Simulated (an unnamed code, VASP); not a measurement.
# Si18O35 (V_O (F centre)) in two plane-wave programs, part 2 of 3

Aim: how closely do two programs agree when they are given the same cell, functional and k mesh?  The cell is taken from a series of runs on this material, whose earlier steps may have relaxed or scaled it; both programs get it as it stands.

VASP 6.6.1 and the unnamed code.

So far: The structure; the unnamed code: relaxation, PBE.

## Step 3: VASP: single point, PBE

Level of this step: PBE; plane waves and PAW (Si, O) (VASP).

The same cell, functional, mesh and smearing now go to VASP, with its own data sets and cutoff.

Lines of VASP's logs that name or quote its potential files are left out.

Contents of INCAR:

```
SYSTEM = Si18O35
PREC = Accurate
ENCUT = 520
EDIFF = 1E-06
NELM = 120
ISMEAR = -1
SIGMA = 0.01
LREAL = Auto
ALGO = Normal
GGA = PE
NBANDS = 184
LORBIT = 11
LWAVE = .FALSE.
LCHARG = .FALSE.
ISIF = 2
LASPH = .TRUE.
GGA_COMPAT = .FALSE.
EFERMI = MIDGAP
NCORE = 2
```

Contents of POSCAR:

```
Si18O35
1.0
    7.5315411399      4.3483373046      0.0000000000
   -7.5315411399      4.3483373046      0.0000000000
    0.0000000000      0.0000000000     11.0189520783
Si O
18 35
Direct
    0.1556585435      0.8364093891      0.1635511242
    0.4949913817      0.5063180143      0.1632376643
    0.8245906072      0.1714015840      0.1626707320
    0.1531485918      0.3177907251      0.3334600218
    0.4908201581      0.9855390915      0.3291371969
    0.8310117889      0.6543382535      0.3358563477
    0.0188316369      0.5143549210      0.0007353694
    0.3470308198      0.1680159310      0.0002105463
    0.6830119097      0.8426282455      0.0044217453
    0.1555561422      0.8350316844      0.6684366125
    0.4910010099      0.5018623992      0.6681266011
    0.8315257996      0.1757557642      0.6680672488
    0.1565478064      0.3208022368      0.8307033133
    0.4928443407      0.9790506738      0.8339671445
    0.8273020585      0.6490180957      0.8370462939
    0.0124918340      0.5017543809      0.4981330313
    0.3439881134      0.1712865406      0.5029688813
    0.6791698384      0.8386346780      0.5039399355
    0.2182934851      0.0332950931      0.1019285674
    0.5619109244      0.6999672639      0.1051973901
    0.8849452396      0.3607704490      0.1003709783
    0.2985897693      0.8617783546      0.2685278944
    0.6335966114      0.5230606687      0.2737604246
    0.9649511406      0.1845210944      0.2696169272
    0.1448466480      0.4458968524      0.4319526000
    0.4739717611      0.1071379420      0.4400979300
    0.8024431567      0.7725735728      0.4350947319
    0.2277390597      0.1903828275      0.3948120447
    0.5555426502      0.8584235556      0.3929803823
    0.8869505459      0.5216837368      0.3934449455
    0.3009223666      0.4398594023      0.2269906414
    0.6385369535      0.1080481829      0.2323499532
    0.9686859548      0.7742128751      0.2268019665
    0.1391318506      0.6929655113      0.0620098894
    0.4789020330      0.3672510463      0.0600932825
    0.8130999389      0.0299294177      0.0640299545
    0.2264619695      0.0346743960      0.6066164870
    0.5558478932      0.6975797088      0.6070990193
    0.8887159227      0.3700222148      0.6007624820
    0.2948000989      0.8527858978      0.7694961317
    0.6319157607      0.5281950234      0.7708033341
    0.9703735636      0.1975434227      0.7682737832
    0.1382832865      0.4406113171      0.9323777730
    0.4727836629      0.1119637524      0.9328502318
    0.8134537378      0.7756529750      0.9339389923
    0.2191194442      0.1893992321      0.8938757452
    0.5548157627      0.8569328139      0.9016900999
    0.8932618075      0.5210413087      0.8971143472
    0.3039741054      0.4474600109      0.7341467630
    0.6373934322      0.1098413779      0.7268254679
    0.9706399650      0.7775514625      0.7347372003
    0.1437343823      0.6941405904      0.5646096794
    0.8082049095      0.0374955830      0.5650157071
```

Contents of KPOINTS:

```
Automatic mesh
0
Gamma
1 1 1
0 0 0
```

The projector-augmented-wave data sets are Si and O (PBE family, release 64).

Launch:

```bash
> mpirun -np 8 vasp_gam
```

Numbers of over 12 decimals in the logs are rounded to 6 here.

Output:

```text
[banner, memory and clock lines left out]
running    8 mpi-ranks, on    1 nodes
[...]
LDA part: xc-table for (Slater+PW92), standard interpolation
 POSCAR, INCAR and KPOINTS ok, starting setup
[...]
entering main loop
       N       E                     dE             d eps       ncg     rms          rms(c)
DAV:   1     0.258108904581E+04    0.25811E+04   -0.16621E+05   376   0.149E+03
DAV:   2    -0.247402000640E+03   -0.28285E+04   -0.27458E+04   456   0.367E+02
DAV:   3    -0.465832748980E+03   -0.21843E+03   -0.21717E+03   432   0.109E+02
DAV:   4    -0.469912001381E+03   -0.40793E+01   -0.40619E+01   456   0.162E+01
[...]
DAV:  14    -0.414209490225E+03   -0.16160E-04   -0.91840E-05   440   0.328E-02    0.211E-02
DAV:  15    -0.414209488911E+03    0.13146E-05   -0.20233E-05   448   0.149E-02    0.903E-03
DAV:  16    -0.414209489036E+03   -0.12539E-06   -0.49917E-06   416   0.791E-03
   1 F= -.41420949E+03 E0= -.41420949E+03  d E =0.000000E+00
```

Parts of OUTCAR (step 3):

```text
  Total        0.1944175      2.0475658      2.3420759      1.2930034     -0.4778212     -2.0095197
  in kB        0.4315872      4.5453892      5.1991720      2.8703370     -1.0607149     -4.4609307
  external PRESSURE =       3.3920495 kB  Pullay stress =       0.0000000 kB

 POSITION                                       TOTAL-FORCE (eV/Angst)
 -----------------------------------------------------------------------------------
     -5.12710      4.31385      1.80216        -0.546590      1.488939      0.217789
     -0.08531      4.35403      1.79871         0.373431     -0.481515      2.061644
      4.91952      4.33091      1.79246         0.048168      0.856951      1.460403
     -1.24001      2.04780      3.67438         2.830713      0.534862     -1.561929
     -3.72600      6.41971      3.62675        -0.018161      0.083203      2.194706
      1.33062      6.45880      3.70079        -1.022494     -1.378117     -1.741950
     -3.73205      2.31848      0.00810         2.812674     -3.967966     -1.256772
      1.34826      2.23960      0.00232        -2.874774      0.883928     -1.230540
     -1.20216      6.63400      0.04872         1.958267     -0.446795     -1.813231
     -5.11750      4.30741      7.36547        -0.381492      0.717820     -1.401193
     -0.08180      4.31731      7.36205         0.598735     -1.646350     -2.067311
      4.93896      4.38000      7.36140        -2.311547     -0.122904     -0.982703
     -1.23709      2.07568      9.15348         2.085284      0.713050      1.096066
     -3.66188      6.40030      9.18944        -1.873476      0.436823     -1.634039
[...]
-----------------------------------------------------------------------------------
    total drift:                                0.000830      0.012033      0.011520

  FREE ENERGIE OF THE ION-ELECTRON SYSTEM (eV)
  ---------------------------------------------------
  free  energy   TOTEN  =      -414.2094890361 eV

  energy  without entropy=     -414.2094890361  energy(sigma->0) =     -414.20948904

[... 3 further parts left out ...]
[key lines of the parts left out:]
E-fermi :   4.3580
```

The run ends at a pressure of 0.34 GPa, with forces up to 5.0 eV/Å.

## Step 4: Side by side

Known differences besides the PAW data sets themselves: the cutoff is 420 eV in the unnamed code and 520 eV in VASP (PREC = Accurate, projectors in real space). Total energies have different zeros and are not compared.

Forces on 10 of the 53 atoms, picked by the larger force of the two programs (eV/Å; atoms numbered as in POSCAR):

```tsv
atom	unnamed code x, y, z	VASP x, y, z
Si4	2.794, 0.529, -1.550	2.831, 0.535, -1.562
Si7	2.774, -3.967, -1.267	2.813, -3.968, -1.257
Si8	-2.853, 0.857, -1.220	-2.875, 0.884, -1.231
Si9	1.931, -0.454, -1.781	1.958, -0.447, -1.813
Si11	0.604, -1.621, -2.035	0.599, -1.646, -2.067
Si14	-1.859, 0.447, -1.622	-1.873, 0.437, -1.634
Si17	-0.472, 2.463, 0.359	-0.483, 2.512, 0.383
O34	-1.056, 3.137, 1.632	-1.082, 3.148, 1.655
O40	1.377, 1.626, 1.396	1.385, 1.651, 1.412
O45	-2.331, 0.088, 1.960	-2.372, 0.080, 1.989
```

The forces differ by 17 meV/Å r.m.s., which is 1.5 % of the r.m.s. force of 1.14 eV/Å (both taken over all components).

## Step 5: unnamed code: relaxation, PBE

This run makes the geometry at which the two programs are then compared.

The cell is taken from a series of runs on this material, whose earlier steps may have relaxed or scaled it; both programs get it as it stands.

Contents of input.yaml:

```yaml
crystal:
  lattice:
    - [7.5315411399, 4.3483373046, 0.0]
    - [-7.5315411399, 4.3483373046, 0.0]
    - [0.0, 0.0, 11.0189520783]
  atoms:
    - { symbol: Si, position: [0.1588624445, 0.8411375555, 0.1666666666] }
    - { symbol: Si, position: [0.4921957779, 0.5078042221, 0.1666666666] }
    - { symbol: Si, position: [0.8255291112, 0.1744708888, 0.1666666666] }
    - { symbol: Si, position: [0.1588624445, 0.3177248891, 0.3333333334] }
    - { symbol: Si, position: [0.4921957779, 0.9843915557, 0.3333333334] }
    - { symbol: Si, position: [0.8255291112, 0.6510582224, 0.3333333334] }
    - { symbol: Si, position: [0.0156084443, 0.5078042221, 0.0] }
    - { symbol: Si, position: [0.3489417776, 0.1744708888, 0.0] }
    - { symbol: Si, position: [0.6822751109, 0.8411375555, 0.0] }
    - { symbol: O, position: [0.2233777079, 0.0322577, 0.1026580296] }
    - { symbol: O, position: [0.5567110413, 0.6989243666, 0.1026580296] }
    - { symbol: O, position: [0.8900443746, 0.3655910333, 0.1026580296] }
    - { symbol: O, position: [0.3010756334, 0.8577866746, 0.2693246962] }
    - { symbol: O, position: [0.6344089667, 0.5244533413, 0.2693246962] }
    - { symbol: O, position: [0.9677423, 0.191120008, 0.2693246962] }
    - { symbol: O, position: [0.1422133254, 0.4432889587, 0.4359913628] }
    - { symbol: O, position: [0.4755466587, 0.1099556254, 0.4359913628] }
    - { symbol: O, position: [0.808879992, 0.7766222921, 0.4359913628] }
    - { symbol: O, position: [0.2233777079, 0.191120008, 0.3973419705] }
    - { symbol: O, position: [0.5567110413, 0.8577866746, 0.3973419705] }
    - { symbol: O, position: [0.8900443746, 0.5244533413, 0.3973419705] }
    - { symbol: O, position: [0.3010756334, 0.4432889587, 0.2306753038] }
    - { symbol: O, position: [0.6344089667, 0.1099556254, 0.2306753038] }
    - { symbol: O, position: [0.9677423, 0.7766222921, 0.2306753038] }
    - { symbol: O, position: [0.1422133254, 0.6989243666, 0.0640086372] }
    - { symbol: O, position: [0.4755466587, 0.3655910333, 0.0640086372] }
    - { symbol: O, position: [0.808879992, 0.0322577, 0.0640086372] }
    - { symbol: Si, position: [0.1588624445, 0.8411375555, 0.6666666666] }
    - { symbol: Si, position: [0.4921957779, 0.5078042221, 0.6666666666] }
    - { symbol: Si, position: [0.8255291112, 0.1744708888, 0.6666666666] }
    - { symbol: Si, position: [0.1588624445, 0.3177248891, 0.8333333333] }
    - { symbol: Si, position: [0.4921957779, 0.9843915557, 0.8333333333] }
    - { symbol: Si, position: [0.8255291112, 0.6510582224, 0.8333333333] }
    - { symbol: Si, position: [0.0156084443, 0.5078042221, 0.5] }
    - { symbol: Si, position: [0.3489417776, 0.1744708888, 0.5] }
    - { symbol: Si, position: [0.6822751109, 0.8411375555, 0.5] }
    - { symbol: O, position: [0.2233777079, 0.0322577, 0.6026580296] }
    - { symbol: O, position: [0.5567110413, 0.6989243666, 0.6026580296] }
    - { symbol: O, position: [0.8900443746, 0.3655910333, 0.6026580296] }
    - { symbol: O, position: [0.3010756334, 0.8577866746, 0.7693246962] }
    - { symbol: O, position: [0.6344089667, 0.5244533413, 0.7693246962] }
    - { symbol: O, position: [0.9677423, 0.191120008, 0.7693246962] }
    - { symbol: O, position: [0.1422133254, 0.4432889587, 0.9359913628] }
    - { symbol: O, position: [0.4755466587, 0.1099556254, 0.9359913628] }
    - { symbol: O, position: [0.808879992, 0.7766222921, 0.9359913628] }
    - { symbol: O, position: [0.2233777079, 0.191120008, 0.8973419704] }
    - { symbol: O, position: [0.5567110413, 0.8577866746, 0.8973419704] }
    - { symbol: O, position: [0.8900443746, 0.5244533413, 0.8973419704] }
    - { symbol: O, position: [0.3010756334, 0.4432889587, 0.7306753038] }
    - { symbol: O, position: [0.6344089667, 0.1099556254, 0.7306753038] }
    - { symbol: O, position: [0.9677423, 0.7766222921, 0.7306753038] }
    - { symbol: O, position: [0.1422133254, 0.6989243666, 0.5640086372] }
    - { symbol: O, position: [0.4755466587, 0.3655910333, 0.5640086372] }
    - { symbol: O, position: [0.808879992, 0.0322577, 0.5640086372] }
basis:
  ecutwfc: 420
  xc_grid: 2
hamiltonian:
  xc: pbe
kpoints:
  mp_grid: { grid: [1, 1, 1] }
scf:
  occupations: { method: fermi_dirac, width: 0.01 }
  max_iter: 80
output:
  forces: true
relax:
  f_tol: 0.01
  max_steps: 120
  random_displacement: { amplitude: 0.08, seed: 57 }
checkpoint:
  write: "../pristine.rattled.run"
  compress: false
  write_wavefunctions: false
  write_every: 100000
```

Launch:

```bash
> dft run input.yaml --threads 4 --pin off --max-ram 7536MiB --backend cpu --events-out ev --progress --plain --runs-dir out
```

Output:

```text
[...]
Crystal: 54 atoms, lattice volume = 721.734 Å³
Basis set: ecut = 420 eV, 14155 PW (Γ), exchange–correlation on 120×120×150 points (8 copies of the dense FFT grid, shifted against one another)
Bands: 198, of which v1, the nominal top of the filled ones, is band 144 counted from 1 (143 counted from 0)
Symmetry: 1 space group operations
k-points: 1
[...]
- { symbol: Si, position: [0.826422, 0.651224, 0.833922] }
    - { symbol: Si, position: [0.016333, 0.508141, 0.500611] }
    - { symbol: Si, position: [0.349660, 0.174816, 0.500582] }
    - { symbol: Si, position: [0.682995, 0.841481, 0.500612] }
[...]
- { symbol: O, position: [0.968641, 0.776959, 0.731311] }
    - { symbol: O, position: [0.142984, 0.699400, 0.564463] }
    - { symbol: O, position: [0.476293, 0.366083, 0.564419] }
    - { symbol: O, position: [0.809649, 0.032729, 0.564470] }
[key lines of the parts left out:]
SCF converged after 3 iterations
Free energy (F): -31933.342076 eV
Fermi energy:    4.835219 eV
```

Elapsed: 7.1 s, on 4 threads of AMD EPYC 9R45 (Zen 5), shared host; peak memory 0.81 GiB.

## Step 6: VASP: single point, PBE

The same cell, functional, mesh and smearing now go to VASP, with its own data sets and cutoff.

Edit INCAR of step 3 so:

```diff
@@ -1,2 +1,2 @@
-SYSTEM = Si18O35
+SYSTEM = SiO2
 PREC = Accurate
```

Contents of POSCAR:

```
SiO2
1.0
    7.5315411399      4.3483373046      0.0000000000
   -7.5315411399      4.3483373046      0.0000000000
    0.0000000000      0.0000000000     11.0189520783
Si O
18 36
Direct
    0.1541903756      0.8330361663      0.1713365288
    0.5026225500      0.5139315236      0.1678497181
    0.8196106693      0.1746866212      0.1721500363
    0.1678664272      0.3252420530      0.3303047308
    0.4932294946      0.9816174528      0.3400761682
    0.8319206524      0.6523142512      0.3389263311
    0.0181128720      0.5069834672      0.0068632661
    0.3403618415      0.1667299147      0.0033015844
    0.6890736052      0.8412133836      0.0049231542
    0.1518513661      0.8331803139      0.6624951219
    0.4908080848      0.5113641698      0.6602995410
    0.8338575888      0.1731013229      0.6655577543
    0.1550549512      0.3214943261      0.8282451848
    0.4960651267      0.9940784722      0.8304557398
    0.8307386463      0.6496449001      0.8278583966
    0.0140843113      0.5099971571      0.4932039781
    0.3391491054      0.1685421903      0.4973082704
    0.6730763973      0.8410830478      0.5005596685
    0.2181391502      0.0258869972      0.1082369713
    0.5635040309      0.6968034421      0.0991665081
    0.8876473400      0.3616018832      0.0959367998
    0.3055788498      0.8628054415      0.2755268358
    0.6291721926      0.5139024246      0.2684868742
    0.9597786722      0.1928943264      0.2677615783
    0.1394794432      0.4506028848      0.4344822417
    0.4858903612      0.1156154137      0.4375968754
    0.8173122170      0.7762552813      0.4385229163
    0.2243891850      0.1995135325      0.4010130881
    0.5465308432      0.8528014932      0.3952715257
    0.8964000042      0.5291791461      0.4030294322
    0.3028811619      0.4493357824      0.2365664159
    0.6386677925      0.1107317531      0.2372400734
    0.9741298149      0.7750366980      0.2262684312
    0.1318511519      0.6942149392      0.0624568466
    0.4760919255      0.3580735833      0.0678517335
    0.8046089387      0.0262215023      0.0581170510
    0.2302283949      0.0420775273      0.6049635167
    0.5646797968      0.6968364141      0.6023826906
    0.8996631204      0.3687446901      0.5998689306
    0.2977483566      0.8587826684      0.7758922935
    0.6297134248      0.5190707311      0.7753805388
    0.9755120628      0.1896965319      0.7719618835
    0.1481832098      0.4386921454      0.9364952245
    0.4814166281      0.1197202702      0.9387405378
    0.8013179189      0.7773477915      0.9396444350
    0.2168742736      0.1879248201      0.9030821560
    0.5509289056      0.8511693156      0.9026751300
    0.8996333405      0.5278803423      0.8944113678
    0.2943768542      0.4353457450      0.7349882223
    0.6444315878      0.1153937819      0.7282947546
    0.9746386681      0.7813837987      0.7252515433
    0.1362099808      0.7022886785      0.5607484229
    0.4700247687      0.3695230273      0.5607586780
    0.8190575847      0.0370659723      0.5619425474
```

KPOINTS is that of step 3.

Launch:

```bash
> mpirun -np 8 vasp_gam
```

Output:

```text
[banner, memory and clock lines left out]
running    8 mpi-ranks, on    1 nodes
[...]
LDA part: xc-table for (Slater+PW92), standard interpolation
 POSCAR, INCAR and KPOINTS ok, starting setup
[...]
entering main loop
       N       E                     dE             d eps       ncg     rms          rms(c)
DAV:   1     0.268169409225E+04    0.26817E+04   -0.17091E+05   376   0.153E+03
DAV:   2    -0.248866909316E+03   -0.29306E+04   -0.28367E+04   472   0.372E+02
DAV:   3    -0.475572704531E+03   -0.22671E+03   -0.22534E+03   440   0.112E+02
DAV:   4    -0.479948268463E+03   -0.43756E+01   -0.43601E+01   448   0.169E+01
[...]
DAV:  16    -0.421196262264E+03    0.12878E-04   -0.45521E-05   448   0.294E-02    0.207E-02
DAV:  17    -0.421196265111E+03   -0.28466E-05   -0.17914E-05   448   0.184E-02    0.674E-03
DAV:  18    -0.421196265650E+03   -0.53945E-06   -0.85888E-06   416   0.926E-03
   1 F= -.42119627E+03 E0= -.42119627E+03  d E =0.000000E+00
```

From OUTCAR (step 6):

```text
  Total        9.6890849     18.0409212     10.8871684      3.3617222     -9.2320415     -0.3305961
  in kB       21.5087898     40.0490228     24.1684141      7.4626837    -20.4941996     -0.7338899
  external PRESSURE =      28.5754089 kB  Pullay stress =       0.0000000 kB

 POSITION                                       TOTAL-FORCE (eV/Angst)
 -----------------------------------------------------------------------------------
     -5.11276      4.29279      1.88795         2.486002      4.224571     -2.319186
     -0.08517      4.42032      1.84953        -0.476587     -3.197929     -2.214935
      4.85727      4.32354      1.89691         1.298466      0.030977     -4.813021
     -1.18528      2.14420      3.63961        -2.475711     -3.434705      1.812134
     -3.67831      6.41313      3.74728        -3.354496      1.447898     -2.495820
      1.35271      6.45395      3.73461        -0.942423     -1.339472     -3.175865
     -3.68195      2.28330      0.07563         1.623565     -0.523251     -4.992372
      1.30772      2.20501      0.03638        -0.455992      0.985231     -0.413921
     -1.14585      6.65420      0.05425        -3.150817     -2.337254     -2.915089
     -5.13146      4.28325      7.30000         0.492325      5.313323      1.566960
     -0.15482      4.35778      7.27581         2.141144     -2.919412      4.763493
      4.97651      4.37860      7.33375        -1.190123      1.643734      0.802933
     -1.25354      2.07220      9.12639         3.209482     -0.114421      5.261372
     -3.75081      6.47965      9.15075         1.743880     -1.023239      2.589686
[...]
-----------------------------------------------------------------------------------
    total drift:                               -0.000040     -0.001618      0.008498

  FREE ENERGIE OF THE ION-ELECTRON SYSTEM (eV)
  ---------------------------------------------------
  free  energy   TOTEN  =      -421.1962656503 eV

  energy  without entropy=     -421.1962656503  energy(sigma->0) =     -421.19626565

[... 2 parts as in an earlier step ...]

[... 1 further part left out ...]
[key lines of the parts left out:]
E-fermi :   3.7329
```

The run ends at a pressure of 2.86 GPa, with forces up to 7.0 eV/Å.

## Step 7: Differences

Forces on 10 of the 54 atoms, picked by the larger force of the two programs (eV/Å; atoms numbered as in POSCAR):

```tsv
atom	unnamed code x, y, z	VASP x, y, z
Si1	2.472, 4.211, -2.312	2.486, 4.225, -2.319
Si10	0.516, 5.257, 1.558	0.492, 5.313, 1.567
Si11	2.177, -2.922, 4.718	2.141, -2.919, 4.763
Si13	3.154, -0.100, 5.247	3.209, -0.114, 5.261
Si16	2.832, 0.959, 5.224	2.801, 0.971, 5.223
O30	-3.592, -1.816, -3.959	-3.594, -1.794, -3.950
O33	-2.762, -4.687, 3.831	-2.764, -4.726, 3.870
O36	-2.782, 4.339, 3.967	-2.825, 4.383, 4.015
O45	5.737, 0.383, -3.837	5.791, 0.369, -3.880
O49	1.182, 4.617, -4.335	1.206, 4.649, -4.360
```

The forces differ by 26 meV/Å r.m.s., which is 1.2 % of the r.m.s. force of 2.27 eV/Å (both taken over all components).

(Part 2 of 3 ends here.)

[Lines on the potential files, build, host, timing and source positions are cut from VASP's logs without a mark.]

[Logs are printed without paths, hosts, clocks, repeated set-up lines and the standing remarks that a program may print on its own settings, such as how far it seeks lower states.]

[Hosts, paths, dates, database ids (printed as entryN), source tags and the programs' standing remarks are cut or masked in the printed files.]
